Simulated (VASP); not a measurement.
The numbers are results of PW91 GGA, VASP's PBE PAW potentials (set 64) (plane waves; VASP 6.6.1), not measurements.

The input files of a VASP run:

INCAR:
```
SYSTEM = TiS2
PREC = Accurate
ENCUT = 520
EDIFF = 1E-7
NELM = 100
ALGO = Normal
LREAL = .FALSE.
LASPH = .TRUE.
ISMEAR = 1
SIGMA = 0.1
GGA = 91
LMAXMIX = 4
LWAVE = .FALSE.
LCHARG = .FALSE.
ISIF = 4
IBRION = 2
NSW = 30
EDIFFG = -0.01
```

**KPOINTS**
```
kpoints
0
gamma
  10 10 5
0 0 0
```

POSCAR:
```
TiS2
1
    1.6738379874    -2.8991728055     0.0000000000
    1.6738379874     2.8991728055     0.0000000000
    0.0000000000     0.0000000000     6.2360523669
Ti S
1 2
Direct
  0.0000000000   0.0000000000   0.0000000000
  0.3333330000   0.6666670000   0.2226251507
  0.6666670000   0.3333330000   0.7773748493
```

POTCAR, in this order: Ti_sv S (PBE.64 set). Program: vasp_std.

Output of the run:

### OSZICAR
```
       N       E                     dE             d eps       ncg     rms          rms(c)
DAV:   1     0.211520095570E+03    0.21152E+03   -0.11912E+04  1856   0.150E+03
DAV:   2    -0.997224758838E+00   -0.21252E+03   -0.21028E+03  2072   0.379E+02
DAV:   3    -0.227767202285E+02   -0.21779E+02   -0.21015E+02  2936   0.110E+02
DAV:   4    -0.234623290539E+02   -0.68561E+00   -0.68532E+00  2408   0.198E+01
DAV:   5    -0.234896444217E+02   -0.27315E-01   -0.27314E-01  2944   0.338E+00    0.156E+01
DAV:   6    -0.208144057834E+02    0.26752E+01   -0.36532E+01  2488   0.523E+01    0.108E+01
DAV:   7    -0.201489753883E+02    0.66543E+00   -0.16460E+01  2584   0.310E+01    0.599E+00
DAV:   8    -0.200066284767E+02    0.14235E+00   -0.37586E+00  2352   0.159E+01    0.296E+00
DAV:   9    -0.199274180086E+02    0.79210E-01   -0.61584E-01  2432   0.660E+00    0.605E-01
DAV:  10    -0.199279936740E+02   -0.57567E-03   -0.21887E-02  2136   0.126E+00    0.333E-01
DAV:  11    -0.199306227275E+02   -0.26291E-02   -0.21119E-02  2848   0.109E+00    0.393E-01
DAV:  12    -0.199281686153E+02    0.24541E-02   -0.13557E-02  2712   0.879E-01    0.741E-02
DAV:  13    -0.199282341566E+02   -0.65541E-04   -0.16767E-04  2032   0.110E-01    0.472E-02
DAV:  14    -0.199282113346E+02    0.22822E-04   -0.17803E-04  2752   0.108E-01    0.116E-02
DAV:  15    -0.199282135818E+02   -0.22473E-05   -0.16292E-05  2368   0.275E-02    0.919E-03
DAV:  16    -0.199282135648E+02    0.17008E-07   -0.48019E-06  2448   0.170E-02    0.477E-03
DAV:  17    -0.199282135516E+02    0.13240E-07   -0.17699E-07  1520   0.375E-03
   1 F= -.19928214E+02 E0= -.19928088E+02  d E =-.199282E+02
       N       E                     dE             d eps       ncg     rms          rms(c)
DAV:   1    -0.199584738302E+02   -0.30260E-01   -0.34573E+00  1856   0.899E+00    0.900E-01
DAV:   2    -0.199704931435E+02   -0.12019E-01   -0.15973E-01  2040   0.289E+00    0.620E-01
DAV:   3    -0.199696903471E+02    0.80280E-03   -0.11296E-02  2776   0.946E-01    0.345E-01
DAV:   4    -0.199694220779E+02    0.26827E-03   -0.30323E-03  2392   0.363E-01    0.277E-01
DAV:   5    -0.199693159553E+02    0.10612E-03   -0.17628E-03  2240   0.328E-01    0.564E-02
DAV:   6    -0.199693000027E+02    0.15953E-04   -0.16806E-04  1944   0.104E-01    0.333E-02
DAV:   7    -0.199692995994E+02    0.40328E-06   -0.15668E-05  2688   0.285E-02    0.179E-02
DAV:   8    -0.199692999040E+02   -0.30459E-06   -0.22396E-06  2224   0.123E-02    0.712E-03
DAV:   9    -0.199692997240E+02    0.17998E-06   -0.20411E-06  2000   0.105E-02    0.274E-03
DAV:  10    -0.199692997632E+02   -0.39191E-07   -0.31144E-07  2032   0.476E-03
   2 F= -.19969300E+02 E0= -.19969328E+02  d E =-.410862E-01
       N       E                     dE             d eps       ncg     rms          rms(c)
DAV:   1    -0.199721052369E+02   -0.28055E-02   -0.10289E+00  1856   0.488E+00    0.534E-01
DAV:   2    -0.199756515486E+02   -0.35463E-02   -0.49839E-02  2048   0.162E+00    0.347E-01
DAV:   3    -0.199753590579E+02    0.29249E-03   -0.43455E-03  2768   0.574E-01    0.177E-01
DAV:   4    -0.199752678882E+02    0.91170E-04   -0.95630E-04  2384   0.205E-01    0.148E-01
DAV:   5    -0.199752369659E+02    0.30922E-04   -0.48393E-04  2224   0.169E-01    0.315E-02
DAV:   6    -0.199752325194E+02    0.44465E-05   -0.50751E-05  1912   0.548E-02    0.168E-02
DAV:   7    -0.199752321507E+02    0.36871E-06   -0.31712E-06  2536   0.140E-02    0.841E-03
DAV:   8    -0.199752322398E+02   -0.89110E-07   -0.19230E-07  1664   0.379E-03
   3 F= -.19975232E+02 E0= -.19975238E+02  d E =-.470187E-01
       N       E                     dE             d eps       ncg     rms          rms(c)
DAV:   1    -0.200137088883E+02   -0.38477E-01   -0.16567E+00  1856   0.143E+01    0.123E+00
DAV:   2    -0.200017454420E+02    0.11963E-01   -0.32384E-01  2064   0.435E+00    0.105E+00
DAV:   3    -0.199890349239E+02    0.12711E-01   -0.12126E-01  2400   0.276E+00    0.412E-01
DAV:   4    -0.199852246679E+02    0.38103E-02   -0.16867E-02  2240   0.902E-01    0.175E-01
DAV:   5    -0.199851817925E+02    0.42875E-04   -0.10281E-03  2128   0.274E-01    0.654E-02
DAV:   6    -0.199851703072E+02    0.11485E-04   -0.16188E-04  2376   0.102E-01    0.315E-02
DAV:   7    -0.199851759581E+02   -0.56509E-05   -0.23921E-05  2200   0.425E-02    0.123E-02
DAV:   8    -0.199851780962E+02   -0.21381E-05   -0.51399E-06  2032   0.191E-02    0.320E-03
DAV:   9    -0.199851785465E+02   -0.45022E-06   -0.48845E-07  2464   0.624E-03    0.807E-04
DAV:  10    -0.199851786438E+02   -0.97343E-07   -0.10446E-07  1408   0.228E-03
   4 F= -.19985179E+02 E0= -.19985193E+02  d E =-.994640E-02
       N       E                     dE             d eps       ncg     rms          rms(c)
DAV:   1    -0.200516615359E+02   -0.66483E-01   -0.34981E+00  1856   0.208E+01    0.178E+00
DAV:   2    -0.200320515544E+02    0.19610E-01   -0.74167E-01  2072   0.648E+00    0.165E+00
DAV:   3    -0.199997195816E+02    0.32332E-01   -0.30190E-01  2424   0.426E+00    0.619E-01
DAV:   4    -0.199913724231E+02    0.83472E-02   -0.38228E-02  2280   0.139E+00    0.258E-01
DAV:   5    -0.199912590270E+02    0.11340E-03   -0.21733E-03  2112   0.400E-01    0.940E-02
DAV:   6    -0.199912358748E+02    0.23152E-04   -0.31552E-04  2408   0.138E-01    0.484E-02
DAV:   7    -0.199912456674E+02   -0.97926E-05   -0.45353E-05  2312   0.571E-02    0.177E-02
DAV:   8    -0.199912497961E+02   -0.41286E-05   -0.92729E-06  2064   0.258E-02    0.420E-03
DAV:   9    -0.199912505571E+02   -0.76103E-06   -0.10731E-06  2472   0.914E-03    0.951E-04
DAV:  10    -0.199912507038E+02   -0.14670E-06   -0.15357E-07  1688   0.292E-03    0.503E-04
DAV:  11    -0.199912507336E+02   -0.29837E-07   -0.39647E-08  1072   0.154E-03
   5 F= -.19991251E+02 E0= -.19991111E+02  d E =-.160185E-01
       N       E                     dE             d eps       ncg     rms          rms(c)
DAV:   1    -0.199931395929E+02   -0.18889E-02   -0.10019E-01  1856   0.350E+00    0.310E-01
DAV:   2    -0.199926935660E+02    0.44603E-03   -0.22945E-02  2128   0.115E+00    0.299E-01
DAV:   3    -0.199916307009E+02    0.10629E-02   -0.92741E-03  2416   0.749E-01    0.104E-01
DAV:   4    -0.199913867700E+02    0.24393E-03   -0.11347E-03  2256   0.236E-01    0.451E-02
DAV:   5    -0.199913836114E+02    0.31587E-05   -0.65615E-05  2120   0.687E-02    0.151E-02
DAV:   6    -0.199913829284E+02    0.68293E-06   -0.91497E-06  2440   0.248E-02    0.625E-03
DAV:   7    -0.199913832630E+02   -0.33455E-06   -0.14350E-06  2152   0.996E-03    0.258E-03
DAV:   8    -0.199913833338E+02   -0.70824E-07   -0.39612E-07  1968   0.447E-03
   6 F= -.19991383E+02 E0= -.19991236E+02  d E =-.161511E-01
       N       E                     dE             d eps       ncg     rms          rms(c)
DAV:   1    -0.199914122397E+02   -0.28977E-04   -0.15557E-02  1856   0.653E-01    0.728E-02
DAV:   2    -0.199914641728E+02   -0.51933E-04   -0.78855E-04  1992   0.208E-01    0.473E-02
DAV:   3    -0.199914543939E+02    0.97789E-05   -0.12785E-04  2704   0.941E-02    0.212E-02
DAV:   4    -0.199914512734E+02    0.31205E-05   -0.21489E-05  2376   0.321E-02    0.183E-02
DAV:   5    -0.199914502238E+02    0.10496E-05   -0.78104E-06  1968   0.201E-02    0.499E-03
DAV:   6    -0.199914501546E+02    0.69208E-07   -0.10304E-06  1936   0.781E-03    0.234E-03
DAV:   7    -0.199914500600E+02    0.94680E-07   -0.46192E-08  1032   0.230E-03
   7 F= -.19991450E+02 E0= -.19991306E+02  d E =-.667262E-04
```

OUTCAR:
```
------------------------ aborting loop because EDIFF is reached ----------------------------------------
  FORCE on cell =-STRESS in cart. coord.  units (eV):
  Direction    XX          YY          ZZ          XY          YZ          ZX
  --------------------------------------------------------------------------------------
  Total        0.1710853      0.1710854      0.1729898      0.0000000      0.0000000     -0.0000000
  in kB        4.5289346      4.5289361      4.5793492      0.0000000      0.0000000     -0.0000000
  external PRESSURE =       4.5457400 kB  Pullay stress =       0.0000000 kB
  volume of cell :       60.52
      direct lattice vectors                 reciprocal lattice vectors
     1.702071123 -2.948074142 -0.000000000     0.293759757 -0.169602247 -0.000000000
     1.702071123  2.948074142  0.000000000     0.293759757  0.169602247 -0.000000000
     0.000000000  0.000000000  6.030886712    -0.000000000 -0.000000000  0.165813096
  FREE ENERGIE OF THE ION-ELECTRON SYSTEM (eV)
  ---------------------------------------------------
  free  energy   TOTEN  =       -19.9914500600 eV

  energy  without entropy=      -19.9910167081  energy(sigma->0) =      -19.99130561

 reached required accuracy - stopping structural energy minimisation
```
(Selected blocks of OUTCAR.)

**CONTCAR**
```
TiS2
   1.00000000000000
     1.7020711229321961   -2.9480741422002139   -0.0000000000000000
     1.7020711229321961    2.9480741422002139    0.0000000000000000
     0.0000000000000000    0.0000000000000000    6.0308867120126095
  Ti              S
     1     2
Direct
     0.0000000000000000    0.0000000000000000    0.0000000000000000
     0.3333330000000032    0.6666669999999968    0.2358945693594527
     0.6666669999999968    0.3333330000000032    0.7641054306405473
```

### OUTCAR
```
 val. band max:        4.7725123491   @ k =   0.5000  -0.0000   0.4000

 cond. band min:       4.8091331599   @ k =  -0.0000   0.4000   0.4000


 Fermi energy:         4.7957364609

 k-point     1 :       0.0000    0.0000    0.0000
  band No.  band energies     occupation
      1     -52.7290      2.00000
      2     -29.0679      2.00000
      3     -29.0214      2.00000
      4     -29.0214      2.00000
      5      -8.8389      2.00000
      6      -7.3829      2.00000
      7      -0.3079      2.00000
      8       2.0299      2.00000
      9       2.0299      2.00000
     10       4.3487      2.00000
     11       4.8481      0.23422
     12       4.8481      0.23414
     13       5.2492     -0.00000
     14       5.2492     -0.00000
     15       5.6720     -0.00000
     16       8.3129      0.00000

 k-point     2 :       0.1000    0.0000    0.0000
  band No.  band energies     occupation
      1     -52.7278      2.00000
      2     -29.0654      2.00000
      3     -29.0340      2.00000
      4     -29.0243      2.00000
      5      -8.7223      2.00000
      6      -7.3521      2.00000
      7      -0.1654      2.00000
      8       1.7825      2.00000
      9       2.0708      2.00000
     10       3.9310      2.00000
     11       4.3365      2.00000
     12       4.4337      2.00000
     13       5.4008     -0.00000
     14       5.7246     -0.00000
     15       5.8958     -0.00000
     16       8.0254      0.00000

 k-point     3 :       0.2000    0.0000    0.0000
  band No.  band energies     occupation
      1     -52.7247      2.00000
      2     -29.0670      2.00000
      3     -29.0587      2.00000
      4     -29.0317      2.00000
      5      -8.3956      2.00000
      6      -7.2712      2.00000
      7       0.2380      2.00000
      8       1.3072      2.00000
      9       2.1571      2.00000
     10       2.5381      2.00000
     11       3.7812      2.00000
     12       4.2589      2.00000
     13       5.2770     -0.00000
...
```

Without a dispersion term in the relaxation, distances and binding between the weakly bound layers, chains or molecules are unreliable, and so is what depends on them.

The compound is TiS2 in the 1T layered structure. This cell is one point of a volume scan, at 0.94 of the reference volume. Symmetry was kept, so distortions that lower it aren't found.
